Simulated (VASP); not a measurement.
OSZICAR of a VASP run on Si (diamond):

**OSZICAR**
```
...
RMM:   3    -0.343506130612E+02    0.40921E-01   -0.13703E-01   757   0.229E+00
RMM:   4    -0.343467520625E+02    0.38610E-02   -0.34039E-03   773   0.399E-01
RMM:   5    -0.343467067969E+02    0.45266E-04   -0.12363E-04   782   0.711E-02
RMM:   6    -0.343467049894E+02    0.18075E-05   -0.77125E-06   794   0.143E-02
RMM:   7    -0.343467048978E+02    0.91576E-07   -0.14166E-05   812   0.281E-03
RMM:   8    -0.343467049538E+02   -0.55970E-07   -0.77136E-05   787   0.602E-04
RMM:   9    -0.343467049054E+02    0.48407E-07   -0.25437E-05   649   0.159E-04
RMM:  10    -0.343467048436E+02    0.61757E-07   -0.10727E-05   472   0.682E-05
RMM:  11    -0.343467047991E+02    0.44502E-07    0.62699E-07   379   0.597E-05
RMM:  12    -0.343467047991E+02    0.48004E-10   -0.29280E-07   318   0.590E-05
RMM:  13    -0.343467047991E+02   -0.61192E-10    0.41623E-07   257   0.590E-05
RMM:  14    -0.343467047999E+02   -0.75057E-09    0.51555E-07   221   0.593E-05
 Linear response G [H, r] |phi>, progress :
  Direction:   2
       N       E                     dE             d eps       ncg     rms
RMM:   1    -0.436623799622E+02   -0.43662E+02   -0.55868E+01  1106   0.507E+01
RMM:   2    -0.353207194986E+02    0.83417E+01   -0.31310E+00   749   0.125E+01
RMM:   3    -0.352905062802E+02    0.30213E-01   -0.11170E-01   752   0.204E+00
RMM:   4    -0.352876965892E+02    0.28097E-02   -0.27570E-03   775   0.355E-01
RMM:   5    -0.352876599416E+02    0.36648E-04   -0.10559E-04   782   0.634E-02
RMM:   6    -0.352876581232E+02    0.18184E-05   -0.47746E-06   802   0.129E-02
RMM:   7    -0.352876580949E+02    0.28302E-07    0.26849E-06   811   0.256E-03
RMM:   8    -0.352876584541E+02   -0.35920E-06    0.14582E-05   792   0.556E-04
RMM:   9    -0.352876581541E+02    0.29998E-06   -0.19635E-05   632   0.144E-04
RMM:  10    -0.352876586574E+02   -0.50330E-06   -0.96676E-06   463   0.646E-05
RMM:  11    -0.352876586959E+02   -0.38473E-07   -0.15218E-06   381   0.572E-05
RMM:  12    -0.352876586957E+02    0.17084E-09   -0.32666E-07   308   0.571E-05
RMM:  13    -0.352876586959E+02   -0.18177E-09   -0.34371E-07   256   0.570E-05
RMM:  14    -0.352876586954E+02    0.50768E-09    0.71325E-07   194   0.571E-05
 Linear response G [H, r] |phi>, progress :
  Direction:   3
       N       E                     dE             d eps       ncg     rms
RMM:   1    -0.198493281445E+02   -0.19849E+02    0.11600E+02  1065   0.455E+01
RMM:   2    -0.183414112355E+02    0.15079E+01   -0.21713E+00   741   0.110E+01
RMM:   3    -0.183504557768E+02   -0.90445E-02   -0.77420E-02   748   0.181E+00
RMM:   4    -0.183493147869E+02    0.11410E-02   -0.27967E-03   780   0.331E-01
RMM:   5    -0.183492632771E+02    0.51510E-04   -0.11404E-04   779   0.622E-02
RMM:   6    -0.183492614700E+02    0.18071E-05   -0.56761E-06   801   0.129E-02
RMM:   7    -0.183492613463E+02    0.12371E-06   -0.13444E-06   814   0.264E-03
RMM:   8    -0.183492613484E+02   -0.21315E-08    0.65612E-06   774   0.583E-04
RMM:   9    -0.183492613737E+02   -0.25331E-07    0.25098E-07   636   0.157E-04
RMM:  10    -0.183492613899E+02   -0.16182E-07    0.31754E-06   511   0.719E-05
RMM:  11    -0.183492614471E+02   -0.57199E-07    0.18970E-07   371   0.612E-05
RMM:  12    -0.183492614475E+02   -0.34928E-09   -0.20865E-08   242   0.612E-05
 Linear response to external field (no local field effect), progress :
  Direction:   1
       N       E                     dE             d eps       ncg     rms          rms(c)
RMM:   1    -0.203619572134E+01   -0.20362E+01   -0.10712E+01   967   0.514E+00
RMM:   2    -0.204978679674E+01   -0.13591E-01   -0.21714E-02   739   0.941E-01
RMM:   3    -0.205023634306E+01   -0.44955E-03   -0.43584E-04   732   0.105E-01
RMM:   4    -0.205024518137E+01   -0.88383E-05   -0.12957E-05   749   0.167E-02
RMM:   5    -0.205024548065E+01   -0.29928E-06   -0.50448E-07   756   0.253E-03
RMM:   6    -0.205024549045E+01   -0.98004E-08   -0.38337E-08   705   0.450E-04
 Linear response to external field (no local field effect), progress :
  Direction:   2
       N       E                     dE             d eps       ncg     rms          rms(c)
RMM:   1    -0.204271555322E+01   -0.20427E+01   -0.10663E+01   965   0.516E+00
RMM:   2    -0.205866482445E+01   -0.15949E-01   -0.21151E-02   744   0.920E-01
RMM:   3    -0.205909712565E+01   -0.43230E-03   -0.41682E-04   729   0.101E-01
RMM:   4    -0.205910570049E+01   -0.85748E-05   -0.12902E-05   750   0.160E-02
RMM:   5    -0.205910599856E+01   -0.29807E-06   -0.49620E-07   750   0.243E-03
RMM:   6    -0.205910600746E+01   -0.88946E-08   -0.41243E-08   698   0.429E-04
 Linear response to external field (no local field effect), progress :
  Direction:   3
       N       E                     dE             d eps       ncg     rms          rms(c)
RMM:   1    -0.702126647656E+00   -0.70213E+00   -0.35485E+00   952   0.350E+00
RMM:   2    -0.721152420791E+00   -0.19026E-01   -0.10466E-02   732   0.715E-01
RMM:   3    -0.721365735486E+00   -0.21331E-03   -0.19504E-04   729   0.800E-02
RMM:   4    -0.721369339347E+00   -0.36039E-05   -0.55714E-06   750   0.121E-02
RMM:   5    -0.721369454774E+00   -0.11543E-06   -0.17240E-07   740   0.178E-03
RMM:   6    -0.721369459294E+00   -0.45197E-08   -0.73750E-09   694   0.308E-04
 Linear response to external field, progress :
  Direction:   1
       N       E                     dE             d eps       ncg     rms          rms(c)
RMM:   1    -0.159391656353E+01   -0.15939E+01   -0.83103E+00  1933   0.458E+00
RMM:   2    -0.160984323091E+01   -0.15927E-01   -0.17868E-02  1503   0.849E-01    0.164E+00
RMM:   3    -0.155868886729E+01    0.51154E-01   -0.35323E-02  1465   0.102E+00    0.900E-01
RMM:   4    -0.159572552531E+01   -0.37037E-01   -0.35766E-02  1469   0.107E+00    0.156E-01
RMM:   5    -0.160848954493E+01   -0.12764E-01   -0.10704E-03  1482   0.259E-01    0.259E-02
RMM:   6    -0.160910088325E+01   -0.61134E-03   -0.28230E-05  1540   0.400E-02    0.160E-02
RMM:   7    -0.160925000388E+01   -0.14912E-03   -0.15502E-06  1541   0.970E-03    0.110E-03
RMM:   8    -0.160931058031E+01   -0.60576E-04   -0.92930E-08  1607   0.180E-03    0.229E-04
RMM:   9    -0.160930605007E+01    0.45302E-05    0.93029E-08  1589   0.523E-04    0.562E-05
RMM:  10    -0.160930802765E+01   -0.19776E-05    0.33863E-07  1176   0.798E-05    0.844E-06
 Linear response to external field, progress :
  Direction:   2
       N       E                     dE             d eps       ncg     rms          rms(c)
RMM:   1    -0.159405697784E+01   -0.15941E+01   -0.83117E+00  1944   0.461E+00
RMM:   2    -0.160987359036E+01   -0.15817E-01   -0.17543E-02  1502   0.856E-01    0.164E+00
RMM:   3    -0.155869124523E+01    0.51182E-01   -0.35258E-02  1465   0.102E+00    0.900E-01
RMM:   4    -0.159574528735E+01   -0.37054E-01   -0.35846E-02  1468   0.107E+00    0.156E-01
RMM:   5    -0.160848328152E+01   -0.12738E-01   -0.10758E-03  1484   0.260E-01    0.258E-02
RMM:   6    -0.160910225543E+01   -0.61897E-03   -0.28988E-05  1535   0.403E-02    0.160E-02
RMM:   7    -0.160924849373E+01   -0.14624E-03   -0.15982E-06  1538   0.981E-03    0.112E-03
RMM:   8    -0.160931058534E+01   -0.62092E-04   -0.10956E-07  1605   0.186E-03    0.229E-04
RMM:   9    -0.160930600496E+01    0.45804E-05    0.18781E-09  1594   0.535E-04    0.555E-05
RMM:  10    -0.160930795665E+01   -0.19517E-05    0.23247E-09  1177   0.813E-05    0.850E-06
 Linear response to external field, progress :
  Direction:   3
       N       E                     dE             d eps       ncg     rms          rms(c)
RMM:   1    -0.159306437260E+01   -0.15931E+01   -0.83018E+00  1943   0.461E+00
RMM:   2    -0.160986377575E+01   -0.16799E-01   -0.17685E-02  1502   0.857E-01    0.164E+00
RMM:   3    -0.155869272218E+01    0.51171E-01   -0.35313E-02  1466   0.102E+00    0.900E-01
RMM:   4    -0.159573555881E+01   -0.37043E-01   -0.35811E-02  1468   0.107E+00    0.156E-01
RMM:   5    -0.160848652600E+01   -0.12751E-01   -0.10724E-03  1484   0.259E-01    0.259E-02
RMM:   6    -0.160910140422E+01   -0.61488E-03   -0.28509E-05  1537   0.401E-02    0.160E-02
RMM:   7    -0.160924916956E+01   -0.14777E-03   -0.15764E-06  1550   0.975E-03    0.111E-03
RMM:   8    -0.160931063251E+01   -0.61463E-04   -0.10128E-07  1600   0.186E-03    0.229E-04
RMM:   9    -0.160930605532E+01    0.45772E-05    0.11569E-08  1590   0.534E-04    0.552E-05
RMM:  10    -0.160930797538E+01   -0.19201E-05    0.56844E-07  1177   0.806E-05    0.859E-06
```

Question: Which electronic solver shows in the log?

Answer: The lines are marked RMM, but they belong to the linear-response part of the run and don't tell the ALGO of the ground state. The INCAR had ALGO = Normal, which is blocked Davidson for the ground state.

Question: Are the last energies in this log total energies of the crystal, and did the run converge?

Answer: They aren't total energies: they belong to the linear response to an external field. The run did converge, with EDIFF = 1E-8, NELM = 100 (LDA (Ceperley-Alder, Perdew-Zunger), plane waves, VASP's LDA PAW potentials (set 64)).

The compound is Si in the diamond structure. This cell is one point of a volume scan, at 1.02 of the reference volume.
